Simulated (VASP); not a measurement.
Data:

```
CELL_PARAMETERS angstrom
      0.00000     2.94295     2.94295
      2.94295     0.00000     2.94295
      2.94295     2.94295     0.00000
ATOMIC_POSITIONS crystal
  Cd 0.99446 0.00244 0.99792
  S  0.25554 0.24756 0.25208
```

Level of theory: PBE GGA, VASP's PBE PAW potentials (set 64) (plane waves; VASP). Settings: 300 eV cut-off, 7×7×7 Γ-centred mesh, Fermi-Dirac smearing of 0.050 eV, potentials Cd S.

At this cut-off the stress carries a Pulay error, which pulls relaxed volumes low.

Give the stress tensor in GPa (positive for a compressed cell).

```
 1.44  -0.36  -0.87
-0.36   1.38   0.09
-0.87   0.09   1.43
```
The pressure is its mean diagonal, 1.42 GPa.

The structure comes from a computed database's CdS entry; how it stands against other phases isn't given here. The cell was not relaxed at this level, atoms are displaced from their ideal sites.
